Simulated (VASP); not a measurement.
Given:

```xyz
3
Lattice="0.0000 2.3350 2.3350 2.3350 0.0000 2.3350 2.3350 2.3350 0.0000" Properties=species:S:1:pos:R:3 pbc="T T T"
Be     1.1675     1.1675     1.1675
Be     3.5025     3.5025     3.5025
B      0.0000     0.0000     0.0000
```

All values below come from PBEsol GGA, VASP's PBE PAW potentials (set 64) (plane waves; VASP). Settings: 400 eV cut-off, 8×8×8 Γ-centred mesh, Fermi-Dirac smearing of 0.10 eV, potentials Be B.

At this cut-off the stress carries a Pulay error, which pulls relaxed volumes low.

Task: Give the stress tensor in GPa (positive for a compressed cell).

Result: 
```
-9.56   0.00   0.00
 0.00  -9.56   0.00
 0.00   0.00  -9.56
```
The pressure is its mean diagonal, -9.56 GPa.

The structure comes from a measured Be2B entry of the Crystallography Open Database, whose conditions weren't checked. The cell was not relaxed at this level. The electron count is odd and the run is not spin-polarised, which forces a metal.
